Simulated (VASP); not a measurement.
Output of a VASP run:

File OSZICAR:
```
...
DAV:   3    -0.205865401994E+02    0.93393E-02   -0.28498E-02  1384   0.123E+00    0.454E-01
DAV:   4    -0.205861448854E+02    0.39531E-03   -0.45712E-03  1384   0.402E-01    0.271E-01
DAV:   5    -0.205864349686E+02   -0.29008E-03   -0.18820E-03  1400   0.271E-01    0.177E-01
DAV:   6    -0.205866067226E+02   -0.17175E-03   -0.42662E-04  1368   0.124E-01    0.308E-02
DAV:   7    -0.205866214528E+02   -0.14730E-04   -0.37436E-05  1416   0.384E-02    0.114E-02
DAV:   8    -0.205866229892E+02   -0.15365E-05   -0.30962E-06  1064   0.147E-02    0.528E-03
DAV:   9    -0.205866227637E+02    0.22552E-06   -0.18238E-07   536   0.406E-03
   6 F= -.14001947E+02 E0= -.14001672E+02  d E =-.657546E-01
       N       E                     dE             d eps       ncg     rms          rms(c)
DAV:   1    -0.205913551149E+02   -0.47321E-02   -0.75178E-03   896   0.616E-01    0.657E-02
DAV:   2    -0.205913289289E+02    0.26186E-04   -0.38925E-04  1088   0.164E-01    0.384E-02
DAV:   3    -0.205913163970E+02    0.12532E-04   -0.31531E-05  1392   0.417E-02    0.197E-02
DAV:   4    -0.205913143163E+02    0.20807E-05   -0.90620E-06  1352   0.185E-02    0.103E-02
DAV:   5    -0.205913137966E+02    0.51973E-06   -0.25782E-06   936   0.105E-02
   7 F= -.14001943E+02 E0= -.14001669E+02  d E =-.657511E-01
       N       E                     dE             d eps       ncg     rms          rms(c)
DAV:   1    -0.206269784825E+02   -0.35664E-01   -0.11435E-01   928   0.322E+00    0.693E-01
DAV:   2    -0.206246808604E+02    0.22976E-02   -0.73710E-03  1032   0.809E-01    0.235E-01
DAV:   3    -0.206239630731E+02    0.71779E-03   -0.26965E-03  1280   0.418E-01    0.848E-02
DAV:   4    -0.206239981905E+02   -0.35117E-04   -0.20799E-04  1168   0.955E-02    0.513E-02
DAV:   5    -0.206240209684E+02   -0.22778E-04   -0.75365E-05  1528   0.429E-02    0.215E-02
DAV:   6    -0.206240242123E+02   -0.32439E-05   -0.16683E-05  1512   0.256E-02    0.668E-03
DAV:   7    -0.206240232551E+02    0.95724E-06   -0.69965E-07   552   0.784E-03
   8 F= -.14001710E+02 E0= -.14001435E+02  d E =0.233006E-03
       N       E                     dE             d eps       ncg     rms          rms(c)
DAV:   1    -0.206042048717E+02    0.19819E-01   -0.48444E-02   928   0.209E+00    0.454E-01
DAV:   2    -0.206032074104E+02    0.99746E-03   -0.30960E-03  1032   0.525E-01    0.153E-01
DAV:   3    -0.206029034460E+02    0.30396E-03   -0.11449E-03  1280   0.271E-01    0.558E-02
DAV:   4    -0.206029248548E+02   -0.21409E-04   -0.87422E-05  1168   0.620E-02    0.335E-02
DAV:   5    -0.206029433262E+02   -0.18471E-04   -0.32571E-05  1536   0.283E-02    0.139E-02
DAV:   6    -0.206029499869E+02   -0.66607E-05   -0.67353E-06  1368   0.164E-02    0.425E-03
DAV:   7    -0.206029508470E+02   -0.86012E-06   -0.31656E-07   472   0.516E-03
   9 F= -.14002041E+02 E0= -.14001767E+02  d E =-.980216E-04
       N       E                     dE             d eps       ncg     rms          rms(c)
DAV:   1    -0.206007189936E+02    0.22310E-02   -0.10695E-02   896   0.847E-01    0.820E-02
DAV:   2    -0.206005908630E+02    0.12813E-03   -0.80312E-04  1136   0.197E-01    0.473E-02
DAV:   3    -0.206005713640E+02    0.19499E-04   -0.42970E-05  1168   0.469E-02    0.187E-02
DAV:   4    -0.206005656433E+02    0.57207E-05   -0.16462E-05  1320   0.302E-02    0.703E-03
DAV:   5    -0.206005662419E+02   -0.59866E-06   -0.10844E-06   664   0.763E-03
  10 F= -.14002097E+02 E0= -.14001822E+02  d E =-.561645E-04
```

File OUTCAR:
```
------------------------ aborting loop because EDIFF is reached ----------------------------------------
  FORCE on cell =-STRESS in cart. coord.  units (eV):
  Direction    XX          YY          ZZ          XY          YZ          ZX
  --------------------------------------------------------------------------------------
  Total        6.6013864      6.6013870      6.5893095      0.0000000     -0.0000000      0.0000000
  in kB      200.0884281    200.0884469    199.7223766      0.0000000     -0.0000000      0.0000000
  external PRESSURE =      -0.0335828 kB  Pullay stress =     200.0000000 kB
  volume of cell :       52.86
      direct lattice vectors                 reciprocal lattice vectors
     1.714219112 -2.969114737  0.000000000     0.291677999 -0.168400363  0.000000000
     1.714219112  2.969114737 -0.000000000     0.291677999  0.168400363  0.000000000
    -0.000000000 -0.000000000  5.192786327    -0.000000000  0.000000000  0.192574841
 POSITION                                       TOTAL-FORCE (eV/Angst)
 -----------------------------------------------------------------------------------
      1.71422     -2.96911      0.00000         0.000000     -0.000000     -0.000000
      1.71422      0.98971      1.50120        -0.000000      0.000000      0.006647
      1.71422     -0.98971      3.69159         0.000000     -0.000000     -0.006647
 -----------------------------------------------------------------------------------
    total drift:                                0.000000     -0.000000     -0.000000
  FREE ENERGIE OF THE ION-ELECTRON SYSTEM (eV)
  ---------------------------------------------------
  free  energy   TOTEN  =       -20.6005662419 eV

  energy  without entropy=      -20.6000161142  energy(sigma->0) =      -20.60029118
  enthalpy is  TOTEN    =       -14.0020973269 eV   P V=        6.5984689150

 reached required accuracy - stopping structural energy minimisation
```
(Selected blocks of OUTCAR.)

### POSCAR
```
ZrS2
1
    1.7675347755    -3.0614601089     0.0000000000
    1.7675347755     3.0614601089     0.0000000000
    0.0000000000     0.0000000000     5.3835796887
Zr S
1 2
Direct
  0.0000000000   0.0000000000   0.0000000000
  0.3333330000   0.6666670000   0.2749722683
  0.6666670000   0.3333330000   0.7250277317
```

Question: Reconstruct the remaining input files.

Answer: Several could match; the one computed here: the input of the run itself, PBE GGA, plane waves, VASP's PBE PAW potentials (set 64).

### KPOINTS
```
Automatic mesh
0
Gamma
7 7 4
0 0 0
```

**INCAR**
```
SYSTEM = ZrS2
PREC = Accurate; ENCUT = 500; LREAL = F
LASPH = T
EDIFF = 1E-6; NELM = 100; ALGO = Normal
LMAXMIX = 4
ISMEAR = 0; SIGMA = 0.05
GGA = PE
IBRION = 2; NSW = 40; ISIF = 3
EDIFFG = -0.02; PSTRESS = 200
LWAVE = F; LCHARG = F
```

POTCAR, in this order: Zr_sv S (PBE.64 set). Program: vasp_std.

Energy and stress use the plane-wave basis of the starting cell. Without a dispersion term in the relaxation, distances and binding between the weakly bound layers, chains or molecules are unreliable, and so is what depends on them.

The compound is ZrS2 in the 1T layered structure. This run relaxes it under an external pressure of 20 GPa. Symmetry was kept, so distortions that lower it aren't found. The k-mesh is coarse (spacing up to 0.30 per Å, 2π included), so the numbers may not be converged in it.
